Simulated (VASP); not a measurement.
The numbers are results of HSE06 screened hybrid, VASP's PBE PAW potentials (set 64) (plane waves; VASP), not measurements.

VASP input:

POSCAR:
```
Ga32As33
1
   11.5222104216     0.0000000000     0.0000000000
    0.0000000000    11.5222104216     0.0000000000
    0.0000000000     0.0000000000    11.5222104216
Ga As
32 33
Direct
  0.4986337418   0.0003591433   0.9965021459
  0.7531667206   0.2501463548   0.9994143877
  0.7548199924   0.0017826866   0.2508678829
  0.0005120915   0.9988931273   0.0006119126
  0.2468992503   0.2494263434   0.9994912123
  0.5029758514   0.5005197331   0.9992651573
  0.7492848152   0.7508383232   0.0005902380
  0.2463243750   0.9903277627   0.2478906563
  0.4988667386   0.2330128213   0.2452360947
  0.7455560150   0.5000135865   0.2485229222
  0.5038637476   0.9901901936   0.5030415539
  0.7454081840   0.2501008634   0.5019467810
  0.7494852341   0.9989084520   0.7506806582
  0.9967668197   0.4998642025   0.9992643521
  0.2511684103   0.7497670647   0.9965765750
  0.0045585777   0.2499547170   0.2483338307
  0.2513465842   0.5171506771   0.2451000059
  0.5040724020   0.7599240816   0.2476682215
  0.9947439577   0.0016834908   0.4996200833
  0.2510434768   0.2333280322   0.5046682793
  0.4985680236   0.5164074965   0.5045347076
  0.7549424106   0.7480106114   0.4999134785
  0.2511729117   0.0007079373   0.7535849181
  0.5028046317   0.2494703582   0.7508473816
  0.7529571347   0.5000156447   0.7511499771
  0.9952543558   0.7483638519   0.2507841709
  0.0044245542   0.5000664254   0.5019282576
  0.2461498305   0.7598975614   0.5029710405
  0.9968867402   0.2500340391   0.7510464451
  0.2471050663   0.5004724322   0.7507984447
  0.4988752965   0.7491363833   0.7536588138
  0.0005939000   0.7511475317   0.7505143425
  0.6292075337   0.1199397880   0.1202978279
  0.8750168189   0.3750186155   0.1275607330
  0.8749812199   0.1320879051   0.3752021304
  0.1262335319   0.1225685560   0.1252635024
  0.3750291333   0.3749745576   0.1228771242
  0.6238093636   0.6270626793   0.1252467191
  0.8748721076   0.8749277045   0.1248087862
  0.3751768648   0.1049073118   0.3752918220
  0.6173362422   0.3747895209   0.3749014439
  0.8750473189   0.6181354817   0.3752160750
  0.6240910293   0.1227614410   0.6255170472
  0.8749077108   0.3750753669   0.6230725669
  0.8751394848   0.1231590383   0.8754108678
  0.1207265268   0.6299393230   0.1202633519
  0.3749387256   0.8750893032   0.1198543498
  0.1324626934   0.3751729435   0.3749617899
  0.3749347255   0.6454253017   0.3751695443
  0.6338308864   0.8749990334   0.3755205764
  0.1207015518   0.1203099399   0.6295947263
  0.3748451697   0.3748879775   0.6270013993
  0.6290070989   0.6293901353   0.6295940369
  0.8749432646   0.8749544167   0.6259342355
  0.3749449387   0.1282724174   0.8752174658
  0.6278504095   0.3749445616   0.8751389588
  0.8748990033   0.6269339217   0.8752972390
  0.1162845645   0.8751131470   0.3753191942
  0.1258935758   0.6272582374   0.6253682223
  0.3750707736   0.8749232928   0.6308364791
  0.1221088475   0.3749798271   0.8751062686
  0.3748820340   0.6218224841   0.8751967308
  0.6247414777   0.8747707167   0.8752583884
  0.1252381999   0.8752445646   0.8752165911
  0.3745603314   0.3750165586   0.3744658770
```

**INCAR**
```
ISIF = 0
LASPH = .TRUE.   # aspherical one-centre terms
NUPDOWN = 1
LCHARG = .FALSE.
PRECFOCK = Fast
AEXX = 0.25
NELM = 50
ENCUT = 400
LREAL = Auto
MAGMOM = 65*0.0154
LMAXMIX = 4
LWAVE = .FALSE.
LHFCALC = .TRUE.
HFSCREEN = 0.2   # 1/Angstrom
NELECT = 263.0
GGA = PE   # PBE
SIGMA = 0.05   # width (eV)
NELMIN = 4
EDIFF = 1E-5
LORBIT = 10
SYSTEM = Ga32As33
ISMEAR = 0
ISPIN = 2   # spin-polarised
PREC = Normal
ALGO = Normal
ISYM = 0
```

File KPOINTS:
```
Automatic mesh
0
Gamma
1 1 1
0 0 0
```

POTCAR, in this order: Ga As (PBE.64 set). Program: vasp_gam. Read from the step before: WAVECAR.

Output

OSZICAR:
```
       N       E                     dE             d eps       ncg     rms          rms(c)
DAV:   1    -0.307776941260E+03   -0.30778E+03   -0.22509E+01   660   0.126E+01    0.135E+01
DAV:   2    -0.307920548212E+03   -0.14361E+00   -0.57496E-01   702   0.118E+00    0.891E+00
DAV:   3    -0.307865513024E+03    0.55035E-01   -0.52859E-02   747   0.413E-01    0.524E+00
DAV:   4    -0.307845701731E+03    0.19811E-01   -0.21578E-02   756   0.238E-01    0.296E+00
DAV:   5    -0.307839180072E+03    0.65217E-02   -0.45198E-03   753   0.109E-01    0.168E+00
DAV:   6    -0.307836890522E+03    0.22895E-02   -0.12846E-03   714   0.630E-02    0.938E-01
DAV:   7    -0.307836119073E+03    0.77145E-03   -0.38817E-04   729   0.365E-02    0.517E-01
DAV:   8    -0.307835872882E+03    0.24619E-03   -0.12476E-04   720   0.216E-02    0.283E-01
DAV:   9    -0.307835803937E+03    0.68945E-04   -0.44022E-05   621   0.133E-02    0.153E-01
DAV:  10    -0.307835789040E+03    0.14897E-04   -0.14560E-05   414   0.820E-03    0.835E-02
DAV:  11    -0.307835789036E+03    0.41800E-08   -0.65710E-06   378   0.531E-03
   1 F= -.30783579E+03 E0= -.30783579E+03  d E =-.260981E-10  mag=     1.0000
```

**OUTCAR**
```
------------------------ aborting loop because EDIFF is reached ----------------------------------------
  volume of cell :     1529.70
      direct lattice vectors                 reciprocal lattice vectors
    11.522210422  0.000000000  0.000000000     0.086788903  0.000000000  0.000000000
     0.000000000 11.522210422  0.000000000     0.000000000  0.086788903  0.000000000
     0.000000000  0.000000000 11.522210422     0.000000000  0.000000000  0.086788903
  FREE ENERGIE OF THE ION-ELECTRON SYSTEM (eV)
  ---------------------------------------------------
  free  energy   TOTEN  =      -307.8357890360 eV

  energy  without entropy=     -307.8357890360  energy(sigma->0) =     -307.83578904

  exchange ACFDT corr.  =         0.00000000  see jH, gK, PRB 81, 115126

 total charge

# of ion       s       p       d       tot
------------------------------------------
    1        1.119   1.200   0.141   2.459
    2        1.115   1.188   0.137   2.441
    3        1.117   1.194   0.139   2.449
    4        1.112   1.190   0.139   2.441
    5        1.125   1.179   0.135   2.439
    6        1.125   1.179   0.135   2.439
    7        1.112   1.190   0.139   2.441
    8        1.128   1.202   0.139   2.469
    9        1.130   1.125   0.155   2.409
   10        1.119   1.166   0.134   2.419
   11        1.128   1.200   0.139   2.467
   12        1.119   1.165   0.134   2.417
   13        1.112   1.189   0.138   2.440
   14        1.115   1.189   0.137   2.441
   15        1.119   1.200   0.140   2.459
   16        1.119   1.165   0.134   2.419
   17        1.130   1.124   0.155   2.408
   18        1.128   1.200   0.139   2.466
   19        1.117   1.194   0.139   2.450
   20        1.130   1.126   0.155   2.410
   21        1.129   1.125   0.155   2.409
   22        1.117   1.194   0.139   2.450
   23        1.119   1.198   0.140   2.458
   24        1.125   1.179   0.135   2.439
   25        1.116   1.189   0.137   2.442
   26        1.117   1.194   0.139   2.449
   27        1.119   1.165   0.134   2.418
   28        1.128   1.200   0.139   2.467
   29        1.115   1.189   0.137   2.441
   30        1.125   1.178   0.135   2.438
   31        1.119   1.199   0.140   2.459
   32        1.112   1.190   0.139   2.440
   33        1.244   1.616   0.026   2.887
   34        1.240   1.609   0.026   2.875
   35        1.243   1.609   0.026   2.878
   36        1.228   1.626   0.026   2.880
   37        1.268   1.553   0.029   2.850
   38        1.228   1.626   0.026   2.880
   39        1.233   1.626   0.026   2.885
   40        1.270   1.579   0.030   2.879
   41        1.242   1.567   0.029   2.837
   42        1.243   1.609   0.026   2.878
   43        1.228   1.625   0.026   2.879
   44        1.240   1.609   0.025   2.874
   45        1.232   1.624   0.026   2.882
   46        1.245   1.616   0.026   2.887
   47        1.236   1.626   0.027   2.889
   48        1.242   1.566   0.029   2.837
   49        1.270   1.579   0.030   2.879
   50        1.229   1.627   0.028   2.883
   51        1.244   1.616   0.026   2.887
   52        1.267   1.554   0.029   2.850
   53        1.244   1.617   0.026   2.887
   54        1.233   1.626   0.026   2.885
   55        1.240   1.618   0.027   2.885
   56        1.230   1.618   0.027   2.875
   57        1.232   1.624   0.026   2.882
   58        1.229   1.627   0.028   2.884
   59        1.228   1.625   0.026   2.879
   60        1.236   1.626   0.027   2.889
   61        1.230   1.618   0.027   2.875
   62        1.240   1.618   0.027   2.885
   63        1.230   1.629   0.026   2.885
   64        1.230   1.629   0.026   2.886
   65        1.371   1.350   0.062   2.783
--------------------------------------------------
tot         76.903  90.652   5.395 172.950

 magnetization (x)

# of ion       s       p       d       tot
------------------------------------------
    1        0.004   0.001   0.001   0.006
    2        0.004   0.001   0.001   0.006
    3        0.001   0.001   0.000   0.002
    4        0.003   0.000   0.000   0.003
    5        0.017   0.019   0.001   0.037
    6        0.017   0.019   0.001   0.037
    7        0.003   0.000   0.000   0.003
    8        0.002   0.001   0.000   0.004
    9       -0.000  -0.002   0.005   0.002
   10        0.004   0.002  -0.000   0.006
   11        0.002   0.001   0.000   0.004
   12        0.004   0.002  -0.000   0.005
   13        0.003   0.000   0.000   0.003
   14        0.004   0.001   0.001   0.006
   15        0.004   0.001   0.001   0.006
   16        0.004   0.002  -0.000   0.006
   17       -0.000  -0.002   0.005   0.003
   18        0.002   0.001   0.000   0.003
   19        0.000   0.001   0.000   0.002
   20       -0.000  -0.002   0.005   0.003
...
```
(Selected blocks of OUTCAR.)

The cell is charged, with a uniform compensating background. The supercell is sampled at Γ alone, which is coarse: total energies, pressure and levels can be off, energies of defects by several tenths of an eV.

The cell is a supercell with a defect, built from GaAs (zinc blende): As_i, charge -2. The cell's shape comes from a PBE relaxation.
